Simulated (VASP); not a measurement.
# CaO in VASP: how settings move the PBE single point, part 2 of 2

VASP 6.6.1, plane waves, PAW; reference level PBE. Earlier steps stand in the parts before.

**5. Altered input 3**

The input, INCAR:

```
ENCUT = 520.000000
SIGMA = 0.020000
EDIFF = 1.00e-07
GGA = PE
IBRION = -1
ISIF = 2
ISMEAR = -1
NBANDS = 15
NSW = 0
LASPH = .TRUE.
LCHARG = .FALSE.
LWAVE = .FALSE.
LREAL = .FALSE.
PREC = Low
NELM = 91
```

The input, KPOINTS:

```
KPOINTS created by Atomic Simulation Environment
0
Gamma
10 10 10
0 0 0
```

The input, POSCAR:

```
Ca O
 1.0000000000000000
     0.0000000000000000    2.4934521181000000    2.3522183347999999
     2.4934521181000000    0.0000000000000000    2.3522183347999999
     2.4934521181000000    2.4934521181000000    0.0000000000000000
 Ca  O
   1   1
Cartesian
  0.0000000000000000  0.0000000000000000  0.0000000000000000
  2.4934521181000000  2.4934521181000000  2.3522183347999999
```

Run with:

```sh
$ mpirun -np 1 vasp_std
```

Standard output, without the iteration lines:

```text
POSCAR found type information on POSCAR CaO
 POSCAR found :  2 types and       2 ions
 LDA part: xc-table for (Slater+PW92), standard interpolation
 POSCAR, INCAR and KPOINTS ok, starting setup
 FFT: planning ... GRIDC
 FFT: planning ... GRID_SOFT
 FFT: planning ... GRID
 WAVECAR not read
 entering main loop
```

OSZICAR:

```text
N       E                     dE             d eps       ncg     rms          rms(c)
DAV:   1     0.122790522437E+03    0.12279E+03   -0.83357E+03  3060   0.108E+03
DAV:   2    -0.922466973112E+01   -0.13202E+03   -0.12297E+03  3732   0.286E+02
DAV:   3    -0.143720261498E+02   -0.51474E+01   -0.51109E+01  3705   0.587E+01
DAV:   4    -0.145073204699E+02   -0.13529E+00   -0.13522E+00  4399   0.836E+00
DAV:   5    -0.145080988352E+02   -0.77837E-03   -0.77836E-03  3579   0.658E-01    0.860E+00
DAV:   6    -0.128630641042E+02    0.16450E+01   -0.53872E+00  3467   0.220E+01    0.376E+00
DAV:   7    -0.127761882707E+02    0.86876E-01   -0.43763E-01  3363   0.666E+00    0.183E+00
DAV:   8    -0.127727243919E+02    0.34639E-02   -0.79876E-02  3879   0.304E+00    0.402E-01
DAV:   9    -0.127715100367E+02    0.12144E-02   -0.44021E-03  3272   0.544E-01    0.113E-01
DAV:  10    -0.127722319158E+02   -0.72188E-03   -0.82680E-04  3711   0.246E-01    0.451E-02
DAV:  11    -0.127722095637E+02    0.22352E-04   -0.50785E-05  3797   0.831E-02    0.712E-03
DAV:  12    -0.127722096301E+02   -0.66424E-07   -0.86986E-06  3536   0.241E-02    0.357E-03
DAV:  13    -0.127722097650E+02   -0.13485E-06   -0.30748E-07  3866   0.577E-03    0.759E-04
DAV:  14    -0.127722098085E+02   -0.43526E-07   -0.31376E-08  2251   0.195E-03
   1 F= -.12772210E+02 E0= -.12772210E+02  d E =-.229077E-11
```

From OUTCAR:

```text
k-points           NKPTS =    102   k-points in BZ     NKDIM =    102   number of bands    NBANDS=     15

   NELECT =      16.0000    total number of electrons

   dimension x,y,z NGX =    20 NGY =   20 NGZ =   20
   dimension x,y,z NGXF=    20 NGYF=   20 NGZF=   24

  energy-cutoff  :      520.00
  volume of cell :       29.25
      direct lattice vectors                 reciprocal lattice vectors
     0.000000000  2.493452118  2.352218335    -0.200525206  0.200525206  0.212565302
     2.493452118  0.000000000  2.352218335     0.200525206 -0.200525206  0.212565302
     2.493452118  2.493452118  0.000000000     0.200525206  0.200525206 -0.212565302

 k-points in reciprocal lattice and weights: KPOINTS created by Atomic Simulation Env
   0.00000000  0.00000000  0.00000000       0.001
   0.10000000 -0.00000000  0.00000000       0.008
   0.20000000 -0.00000000  0.00000000       0.008
   0.30000000 -0.00000000  0.00000000       0.008
   0.40000000 -0.00000000  0.00000000       0.008
   0.50000000 -0.00000000  0.00000000       0.004
   0.10000000  0.10000000  0.00000000       0.002
   0.20000000  0.10000000  0.00000000       0.008
[... 94 more k-points ...]

 E-fermi :   2.5445

 k-point     1 :       0.0000    0.0000    0.0000
  band No.  band energies     occupation
      1     -35.7739      2.00000
      2     -16.5890      2.00000
      3     -16.5889      2.00000
      4     -16.5467      2.00000
      5     -13.3783      2.00000
      6       2.0201      2.00000
      7       2.0203      2.00000
      8       2.1472      2.00000
      9       6.2744      0.00000
     10       8.0579      0.00000
     11       8.0580      0.00000
     12       8.4152      0.00000
     13       9.3248      0.00000
     14       9.9489      0.00000
     15      16.8397      0.00000

 k-point     2 :       0.1000   -0.0000    0.0000
  band No.  band energies     occupation
      1     -35.7662      2.00000
      2     -16.6845      2.00000
      3     -16.5960      2.00000
      4     -16.5640      2.00000
      5     -13.2583      2.00000
      6       1.7011      2.00000
      7       1.8965      2.00000
      8       1.9812      2.00000
      9       6.7195      0.00000
     10       8.0905      0.00000
     11       8.2324      0.00000
     12       8.4950      0.00000
     13       9.5366      0.00000
     14      10.1847      0.00000
     15      17.1934      0.00000

 k-point     3 :       0.2000   -0.0000    0.0000
  band No.  band energies     occupation
      1     -35.7458      2.00000
      2     -16.9411      2.00000
      3     -16.6142      2.00000
      4     -16.5728      2.00000
      5     -12.9728      2.00000
      6       0.9698      2.00000
      7       1.5991      2.00000
      8       1.6495      2.00000
      9       7.7176      0.00000
     10       8.1653      0.00000
     11       8.7119      0.00000
     12       8.8533      0.00000
     13      10.0903      0.00000
     14      10.7905      0.00000
     15      17.6231      0.00000

[... the tables of k-points 4 to 102 left out ...]

  Total       -0.9170134     -0.9170134      0.5337328      0.0000000      0.0000000     -0.0000000
  in kB      -50.2315487    -50.2315487     29.2364624      0.0000000      0.0000000     -0.0000000
  external PRESSURE =     -23.7422117 kB  Pullay stress =       0.0000000 kB

 POSITION                                       TOTAL-FORCE (eV/Angst)
 -----------------------------------------------------------------------------------
      0.00000      0.00000      0.00000        -0.000000     -0.000000      0.000000
      2.49345      2.49345      2.35222         0.000000      0.000000     -0.000000
 -----------------------------------------------------------------------------------
    total drift:                                0.000000      0.000000      0.000000

  FREE ENERGIE OF THE ION-ELECTRON SYSTEM (eV)
  ---------------------------------------------------
  free  energy   TOTEN  =       -12.7722098085 eV

  energy  without entropy=      -12.7722098085  energy(sigma->0) =      -12.77220981
```

It took 17 s on 1 MPI rank of Intel Xeon Platinum 8488C, shared host; peak memory 0.14 GiB.

Changed: PREC = Low, NELM = 91. VASP runs to the end. Against the reference the energy moves by -0.9 meV/atom.

**6. All runs together**

The summary covers parts 1 to 2.

| run | changed | ending | energy change (meV/atom) | pressure (GPa) | gap on the mesh (eV; negative: overlap) | electronic steps | time | usable |
| --- | --- | --- | --- | --- | --- | --- | --- | --- |
| ref. | – | converged | 0 | -2.4 | 3.44 | 14 | 39 s | yes |
| 1 | ISMEAR = -5, SIGMA = 0.05 | converged | 0.0 | -2.4 | 3.44 | 14 | 35 s | yes |
| 2 | PREC = High, ALGO = Conjugate | converged | 0.0 | -2.4 | 3.44 | 18 | 37 s | yes |
| 3 | PREC = Low, NELM = 91 | converged | -0.9 | -2.4 | 3.44 | 14 | 17 s | yes |

What this shows: Of 3 altered inputs, 3 gave usable results. Among the usable ones with comparable energies, «PREC = Low, NELM = 91» moves the energy most, by -0.9 meV/atom.
